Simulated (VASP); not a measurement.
Level of theory: PBE GGA, VASP's PBE PAW potentials (set 64) (plane waves; VASP).

The input files of a VASP run:

**POSCAR**
```
Eu
1
   -2.2281970000     2.2983210000     2.2412610000
    2.2281970000    -2.2983210000     2.2412610000
    2.2281970000     2.2983210000    -2.2412610000
Eu
1
Direct
  0.0000000000   0.0000000000   0.0000000000
```

**INCAR**
```
SIGMA  =  0.1   ! width (eV)
ISIF  =  2
ENCUT  =  400   ! plane-wave cut-off (eV)
ALGO  =  Normal
SYSTEM  =  Eu
LWAVE  =  .False.
ISMEAR  =  1   ! Methfessel-Paxton
LASPH  =  .True.
LMAXMIX  =  6   ! l cut-off of mixed one-centre charges
LREAL  =  .False.   ! projection in real space or not
NELM  =  100   ! most electronic steps
GGA  =  PE   ! PBE
LCHARG  =  .False.
PREC  =  Accurate
EDIFF  =  1E-6   ! SCF stop (eV)
NBANDS  =  16
```

KPOINTS:
```
Automatic
0
gamma
10 10 10
0 0 0
```

POTCAR, in this order: Eu_2 (PBE.64 set). Program: vasp_std.

The 4f electrons are frozen in the core of the lanthanide potential, so the 4f levels and their magnetism are missing.

**Question.** Estimate the energy per atom (σ→0), band gap (on the k-mesh).

**Answer.** 
```json
{
  "energy per atom (σ→0)": "-1.857 eV/atom",
  "band gap (on the k-mesh)": "none (metal, semimetal or under 0.01 eV)"
}
```

File OSZICAR:
```
...
DAV:   4    -0.183799866870E+01   -0.48530E-02   -0.48524E-02  6792   0.109E+00
DAV:   5    -0.183807159616E+01   -0.72927E-04   -0.72925E-04  7864   0.123E-01    0.666E+00
DAV:   6    -0.185026283179E+01   -0.12191E-01   -0.11803E-03  6712   0.209E-01    0.397E+00
DAV:   7    -0.185716146974E+01   -0.68986E-02   -0.29280E-03  7928   0.309E-01    0.576E-02
DAV:   8    -0.185719345288E+01   -0.31983E-04   -0.10908E-04  7856   0.465E-02    0.136E-02
DAV:   9    -0.185720007071E+01   -0.66178E-05   -0.66602E-06  8304   0.125E-02    0.553E-03
DAV:  10    -0.185719983097E+01    0.23974E-06   -0.99685E-07  7840   0.469E-03
   1 F= -.18571998E+01 E0= -.18571737E+01  d E =-.783516E-04
```

The compound is Eu in the bcc structure. The cell was not relaxed at this level and is slightly strained, from cubic to body-centred orthorhombic. The run is one of a series of settings (NBANDS = 16 against the base run), some of them coarse on purpose.
